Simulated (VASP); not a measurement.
Consider the following.

```
Cd
1.0
    1.47772    -2.55949     0.00000
    1.47772     2.55949     0.00000
    0.00000     0.00000     5.46958
Cd
2
Direct
  0.33333   0.66667   0.25000
  0.66667   0.33333   0.75000
```

These are PBEsol GGA, VASP's PBE PAW potentials (set 64) (plane waves; VASP 6.6.1) values and carry that method's errors. Numerical set-up: 480 eV cut-off, 18×18×8 Γ-centred mesh, first-order Methfessel-Paxton smearing of 0.10 eV, potentials Cd.

Each row applies one change to this cell, which was relaxed at other settings and keeps the small stress of the first row; at a fixed cut-off the stress holds a Pulay part, so it need not integrate to ΔE exactly. Stress is in GPa, positive when the cell is compressed.

```json
[
 {"change": "none", "ΔE (meV/atom)": "0.0", "σxx": "1.08", "σyy": "1.08", "σzz": "1.02", "largest shear component, with its sign (GPa)": "0.00", "largest force (eV/Å)": "0.000"},
 {"change": "isotropic strain of +0.5 %", "ΔE (meV/atom)": "-1.2", "σxx": "0.03", "σyy": "0.03", "σzz": "0.24", "largest shear component, with its sign (GPa)": "0.00", "largest force (eV/Å)": "0.000"},
 {"change": "isotropic strain of -0.5 %", "ΔE (meV/atom)": "3.2", "σxx": "2.25", "σyy": "2.25", "σzz": "1.85", "largest shear component, with its sign (GPa)": "0.00", "largest force (eV/Å)": "0.000"},
 {"change": "isotropic strain of +1.0 %", "ΔE (meV/atom)": "-0.6", "σxx": "-0.91", "σyy": "-0.91", "σzz": "-0.49", "largest shear component, with its sign (GPa)": "0.00", "largest force (eV/Å)": "0.000"},
 {"change": "isotropic strain of -1.0 %", "ΔE (meV/atom)": "8.4", "σxx": "3.55", "σyy": "3.55", "σzz": "2.73", "largest shear component, with its sign (GPa)": "0.00", "largest force (eV/Å)": "0.000"},
 {"change": "isotropic strain of +1.5 %", "ΔE (meV/atom)": "1.6", "σxx": "-1.74", "σyy": "-1.74", "σzz": "-1.17", "largest shear component, with its sign (GPa)": "0.00", "largest force (eV/Å)": "0.000"},
 {"change": "isotropic strain of -1.5 %", "ΔE (meV/atom)": "15.9", "σxx": "4.98", "σyy": "4.98", "σzz": "3.68", "largest shear component, with its sign (GPa)": "0.00", "largest force (eV/Å)": "0.000"},
 {"change": "isotropic strain of +2.0 %", "ΔE (meV/atom)": "5.3", "σxx": "-2.50", "σyy": "-2.50", "σzz": "-1.78", "largest shear component, with its sign (GPa)": "0.00", "largest force (eV/Å)": "0.000"},
 {"change": "isotropic strain of -2.0 %", "ΔE (meV/atom)": "25.8", "σxx": "6.54", "σyy": "6.54", "σzz": "4.72", "largest shear component, with its sign (GPa)": "0.00", "largest force (eV/Å)": "0.000"},
 {"change": "isotropic strain of +2.5 %", "ΔE (meV/atom)": "10.4", "σxx": "-3.18", "σyy": "-3.18", "σzz": "-2.33", "largest shear component, with its sign (GPa)": "0.00", "largest force (eV/Å)": "0.000"},
 {"change": "isotropic strain of -2.5 %", "ΔE (meV/atom)": "38.3", "σxx": "8.25", "σyy": "8.25", "σzz": "5.87", "largest shear component, with its sign (GPa)": "0.00", "largest force (eV/Å)": "0.000"},
 {"change": "isotropic strain of +3.0 %", "ΔE (meV/atom)": "16.8", "σxx": "-3.81", "σyy": "-3.81", "σzz": "-2.81", "largest shear component, with its sign (GPa)": "0.00", "largest force (eV/Å)": "0.000"},
 {"change": "isotropic strain of -3.0 %", "ΔE (meV/atom)": "53.6", "σxx": "10.09", "σyy": "10.09", "σzz": "7.13", "largest shear component, with its sign (GPa)": "0.00", "largest force (eV/Å)": "0.000"}
]
```

Failed runs are left out, and for metals the shear rows, which the mesh's noise covers.

The compound is Cd in the hcp structure.
